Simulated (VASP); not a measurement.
# SiTe2 (P1) in VASP: single point with PBEsol

Aim: the single point of SiTe2 with PBEsol.

Program: VASP 6.6.1. These are calculated values, not measurements. Logs are shortened: lines on timing, memory, paths and dates and some standing lists are left out, and cuts for length are marked.

## (1) The cell of the first run

The typed cell holds 24 atoms: a = 9.806 Å, b = 9.806 Å, c = 9.806 Å, α = 60.00°, β = 60.00°, γ = 60.00°.

## (2) Single point, PBEsol

Contents of INCAR:

```
PREC = Accurate
ENCUT = 400
EDIFF = 1E-6
ISMEAR = -1
SIGMA = 0.02
LREAL = False
LASPH = True
NELM = 120
ALGO = Normal
ISIF = 2
LWAVE = False
LCHARG = True
GGA = PS
LELF = True
LVHAR = True
NBANDS = 82
GGA_COMPAT = False
```

Contents of KPOINTS:

```
regular mesh
0
Gamma
  2 2 2
```

Contents of POSCAR:

```
SiTe2
1.0
    0.0000000000      6.9341924319      6.9341924319
    6.9341924319      0.0000000000      6.9341924319
    6.9341924319      6.9341924319      0.0000000000
Si Te
8 16
Direct
    0.0093703774     -0.0015270704     -0.0161542964
   -0.0148808965      0.0158932711      0.5030088268
    0.0033926806      0.5008409464      0.0020523659
    0.0037222071      0.4883290352      0.5014649556
    0.4895128068      0.0060477122     -0.0149398796
    0.4902907633      0.0016811619      0.4944204439
    0.4997644692      0.5007295419      0.0074643155
    0.4992099706      0.4974605239      0.4962980237
    0.1286629278      0.1252231617      0.1216984542
    0.3737673169      0.3742103389      0.3787980397
    0.1256393601      0.1227334702      0.6286318909
    0.3725150442      0.3797711162      0.8741447630
    0.1184422711      0.6263432321      0.1304867883
    0.3823497871      0.8732725634      0.3767223113
    0.1335440297      0.6218219414      0.6197569569
    0.3771845858      0.8743437047      0.8755677838
    0.6262495659      0.1301235881      0.1227370034
    0.8719349887      0.3772485442      0.3720513997
    0.6159745409      0.1282900653      0.6312090475
    0.8793778886      0.3731453266      0.8692640937
    0.6227463461      0.6257713559      0.1194904826
    0.8745140201      0.8716650943      0.3772056408
    0.6285329608      0.6188115692      0.6305179072
    0.8728825396      0.8751436537      0.8775247528
```

Potentials or basis: VASP PAW PBE potentials, release 64 (Si, Te).

Started as:

```sh
$ cat potpaw_PBE.64/Si/POTCAR potpaw_PBE.64/Te/POTCAR > POTCAR
$ mpirun -np 1 vasp_std > vasp.out
```

OUTCAR:

```text
PREC = Accurate
   ENCUT = 400
   EDIFF = 1E-6
   ISMEAR = -1
   LREAL = False
   LASPH = True
   NELM = 120
   ISIF = 2
   GGA = PS

 ion  position               nearest neighbor table
   1  0.009  0.998  0.984-  11 2.84  24 2.94  16 2.95  13 2.99  20 3.00  17 3.07   9 3.08  22 3.15

   2  0.985  0.016  0.503-  18 2.89  19 2.96  11 2.99  24 3.00  22 3.05   9 3.06  15 3.16  14 3.18

   3  0.003  0.501  0.002-  13 2.96  12 2.96  18 2.96  24 3.00   9 3.01  21 3.05  15 3.06  20 3.08
[... 29 lines left out ...]
  18  0.872  0.377  0.372-   2 2.89   3 2.96   4 2.98   8 2.98  13 3.44  23 3.47  21 3.48   9 3.48
                            19 3.50  11 3.54
  19  0.616  0.128  0.631-   5 2.84   2 2.96   8 2.96   6 3.12  16 3.42  12 3.43  10 3.43  24 3.49
                            18 3.50  22 3.54
  20  0.879  0.373  0.869-   4 2.95   1 3.00   7 3.04   3 3.08  23 3.40  11 3.41  17 3.44   9 3.48
                            15 3.49  21 3.49
  21  0.623  0.626  0.119-   7 2.88   8 3.02   5 3.05   3 3.05  16 3.39  24 3.46  10 3.47  18 3.48
                            20 3.49  14 3.50
  22  0.875  0.872  0.377-   2 3.05   4 3.07   6 3.08   1 3.15  13 3.41  23 3.46  15 3.48  17 3.49
                             9 3.52  19 3.54
  23  0.629  0.619  0.631-   4 3.01   7 3.02   6 3.07   8 3.08  20 3.40  12 3.43  22 3.46  14 3.47
                            18 3.47  16 3.47
  24  0.873  0.875  0.878-   1 2.94   3 3.00   2 3.00   5 3.08  13 3.46  21 3.46  17 3.47  11 3.47
                            19 3.49  15 3.54

  LATTYP: Found a face centered cubic cell.
 ALAT       =    13.8683848638

  Lattice vectors:

 A1 = (   0.0000000000,   6.9341924319,   6.9341924319)
 A2 = (   6.9341924319,   0.0000000000,   6.9341924319)
 A3 = (   6.9341924319,   6.9341924319,   0.0000000000)

Analysis of symmetry for initial positions (statically):
=====================================================================
 Subroutine PRICEL returns:
 Original cell was already a primitive cell.

 Routine SETGRP: Setting up the symmetry group for a
 face centered cubic supercell.

 Subroutine GETGRP returns: Found  1 space group operations
 (whereof  1 operations were pure point group operations)
 out of a pool of 48 trial point group operations.

The static configuration has the point symmetry C_1 .

Analysis of symmetry for dynamics (positions and initial velocities):
=====================================================================
 Subroutine PRICEL returns:
 Original cell was already a primitive cell.

 Routine SETGRP: Setting up the symmetry group for a
 face centered cubic supercell.

 Subroutine GETGRP returns: Found  1 space group operations
 (whereof  1 operations were pure point group operations)
 out of a pool of 48 trial point group operations.

[... 136 lines left out ...]
   TEBEG  =    0.0;   TEEND  =   0.0 temperature during run
   PSTRESS=    0.0 pullay stress
   NELECT =     128.0000    total number of electrons
   NUPDOWN=      -1.0000    fix difference up-down
   EMIN   =  10.00;   EMAX   =-10.00  energy-range for DOS
   EFERMI =   0.00;   METHOD = LEGACY
   ISMEAR =    -1;   SIGMA  =   0.02  broadening in eV -4-tet -1-fermi 0-gaus
   EFERMI_NEDOS =   21; number of points for ismear=-14 and -15
   IALGO  =     38    algorithm
   IMIX   =      4    mixing-type and parameters
     AMIX     =   0.40;   BMIX     =  1.00
     AMIX_MAG =   1.60;   BMIX_MAG =  1.00
  volume/ion in A,a.u.               =      27.78       187.50
  Fermi-wavevector in a.u.,A,eV,Ry     =   0.944363  1.784587 12.133966  0.891821
  Thomas-Fermi vector in A             =   2.072160
   LORBIT       =      0    0 simple, 1 ext, 2 COOP (PROOUT), +10 PAW based schemes
   GGA     = PS    functional components
   LHFCALC =     F    Hartree Fock is set to
   AEXX    =    0.0000 exact exchange contribution
   IVDW    =     0    specifies the selected vdW correction
   LEPSILON=     F    determine dielectric tensor
   LRPA    =     F    only Hartree local field effects (RPA)
 non-spin polarized calculation
  energy-cutoff  :      400.00
  volume of cell :      666.83
 maximum number of plane-waves:     12150
 NGX is ok and might be reduce to    64
   NGX = 31   NGY = 31   NGZ = 31

 number of electron     128.0000000 magnetization

 Free energy of the ion-electron system (eV)
  ---------------------------------------------------
  ext. energy  EPLUGINS =         0.00000000
  ---------------------------------------------------
  free energy    TOTEN  =       -92.89346996 eV

  energy without entropy =      -92.85131720  energy(sigma->0) =      -92.87239358

 E-fermi :   6.5929     XC(G=0):  -9.6082

 val. band max:        6.5865322204   @ k =   0.5000   0.5000   0.5000
 cond. band min:       6.6026389014   @ k =   0.0000   0.0000   0.5000
 fundamental gap:      0.0161066810
 Fermi energy:         6.5928908150

 k-point     1 :       0.0000    0.0000    0.0000
  band No.  band energies     occupation
      1      -7.0156      2.00000
      2      -5.5461      2.00000
      3      -5.5132      2.00000
      4      -5.4406      2.00000
      5      -5.4130      2.00000
      6      -5.3387      2.00000
[... 621 lines left out ...]
     75       7.9989      0.00000
     76       8.0163      0.00000
 [bands above 76 left out]

------------------------ aborting loop because EDIFF is reached ----------------------------------------

  FORCE on cell =-STRESS in cart. coord.  units (eV):
  Direction    XX          YY          ZZ          XY          YZ          ZX
  --------------------------------------------------------------------------------------
  -------------------------------------------------------------------------------------
  Total       -7.6561036     -7.9738013     -8.2932099      0.3364083     -0.1484753      0.0084306
  in kB      -18.3950393    -19.1583598    -19.9257912      0.8082759     -0.3567362      0.0202559
  external PRESSURE =     -19.1597301 kB  Pullay stress =       0.0000000 kB

 VOLUME and BASIS-vectors are now :
 -----------------------------------------------------------------------------
  energy-cutoff  :      400.00
  volume of cell :      666.83
      direct lattice vectors                 reciprocal lattice vectors
     0.000000000  6.934192432  6.934192432    -0.072106450  0.072106450  0.072106450
     6.934192432  0.000000000  6.934192432     0.072106450 -0.072106450  0.072106450
     6.934192432  6.934192432  0.000000000     0.072106450  0.072106450 -0.072106450

 POSITION                                       TOTAL-FORCE (eV/Angst)
 -----------------------------------------------------------------------------------
     13.74578      6.88715      6.98858         0.081206      0.056094     -0.093640
      3.59817     10.31897      6.94121        -0.034216      0.001517     -0.033412
      3.48716      0.03776      3.49645         0.007544     -0.053115      0.000329
      6.86342      3.50307      3.41198        -0.011143     -0.057891      0.012118
      6.87253     10.22497      3.43631         0.128694      0.166616      0.018257
      3.44006      6.82818      3.41143        -0.017853      0.094332      0.059139
[... 16 lines left out ...]
      8.66309      8.73050      8.64933         0.041348      0.126246     -0.079885
     12.15334     12.13766     12.12115        -0.090970      0.043226     -0.076924
 -----------------------------------------------------------------------------------
    total drift:                               -0.000162     -0.000518     -0.000026

  FREE ENERGIE OF THE ION-ELECTRON SYSTEM (eV)
  ---------------------------------------------------
  free  energy   TOTEN  =       -92.8934699582 eV

  energy  without entropy=      -92.8513171992  energy(sigma->0) =      -92.87239358
```

stdout:

```text
POSCAR found type information on POSCAR SiTe
 POSCAR found :  2 types and      24 ions
 scaLAPACK will be used
 -----------------------------------------------------------------------------
|                                                                             |
|                                                                             |
|     You have a (more or less) 'large supercell' and for larger cells it     |
|     might be more efficient to use real-space projection operators.         |
|     Therefore, try LREAL= Auto in the INCAR file.                           |
|     Mind: For very accurate calculation, you might also keep the            |
|     reciprocal projection scheme (i.e. LREAL=.FALSE.).                      |
|                                                                             |
 -----------------------------------------------------------------------------

 -----------------------------------------------------------------------------
|                                                                             |
|                                                                             |
|     You enforced a specific xc type in the INCAR file but a different       |
|     I HOPE YOU KNOW WHAT YOU ARE DOING!                                     |
|                                                                             |
 -----------------------------------------------------------------------------

 LDA part: xc-table for (Slater+PW92), standard interpolation
 POSCAR, INCAR and KPOINTS ok, starting setup
 FFT: planning ... GRIDC
 FFT: planning ... GRID_SOFT
 FFT: planning ... GRID
 WAVECAR not read
 entering main loop
```

It took 12 min on 1 thread of Oxide Virtual Turin-like, shared host; peak memory 0.65 GiB.

Results:

| Item | Value |
| --- | --- |
| Free energy | -92.8935 eV |
| Pressure | -1.9 GPa |
| Largest force | 0.263 eV/Å |
| Band gap on the k mesh | zero (bands 64 and 65 overlap by 0.58 eV) |

Forces on the atoms (eV/Å):
```
Si   0.081  0.056 -0.094
Si  -0.034  0.002 -0.033
Si   0.008 -0.053  0.000
Si  -0.011 -0.058  0.012
Si   0.129  0.167  0.018
Si  -0.018  0.094  0.059
Si  -0.008 -0.002 -0.048
Si   0.004  0.010  0.086
Te   0.026 -0.017 -0.091
Te  -0.130  0.036 -0.005
Te  -0.063 -0.123 -0.021
Te   0.125 -0.045  0.057
Te  -0.039  0.135  0.152
Te   0.021 -0.038 -0.077
Te   0.045 -0.110 -0.009
Te  -0.241 -0.094 -0.052
Te  -0.010 -0.061  0.070
Te  -0.009 -0.057  0.091
Te  -0.097 -0.020  0.105
Te   0.214  0.014 -0.016
Te   0.044  0.011  0.022
Te   0.015 -0.017 -0.070
Te   0.041  0.126 -0.080
Te  -0.091  0.043 -0.077
```

Stress tensor (GPa, compression positive):
```
-1.84  0.08  0.00
 0.08 -1.92 -0.04
 0.00 -0.04 -1.99
```

Levels at points of the mesh, in eV from the Fermi level:
```
           k point  band 62  band 63  band 64  band 65  band 66  band 67
(0.00, 0.00, 0.00)     0.53     0.55     0.55     0.58     0.76     0.77
(0.50, 0.00, 0.00)    -0.76    -0.67    -0.63    -0.02     0.02     0.03
(0.00, 0.50, 0.00)    -0.72    -0.69    -0.62    -0.03     0.01     0.04
(0.00, 0.00, 0.50)    -0.73    -0.71    -0.68    -0.01     0.01     0.04
(0.50, 0.50, 0.50)    -0.75    -0.72    -0.68    -0.01     0.01     0.05
(0.50, 0.50, 0.00)    -0.43    -0.39    -0.38     0.16     0.18     0.35
(0.00, 0.50, 0.50)    -0.45    -0.36    -0.35     0.21     0.22     0.29
(0.50, 0.00, 0.50)    -0.43    -0.40    -0.38     0.16     0.21     0.34
```

Caveat: the k points lie up to 0.39 Å⁻¹ apart, too coarse for converged energies and pressures of a metal; the atoms stand as in a frame of molecular dynamics; the structure was generated, so it needn't be the stable form of SiTe2; the PAW data sets were made with another functional, which shifts forces and pressure a little; spin-orbit coupling is left out, which moves the levels of the heavy elements.
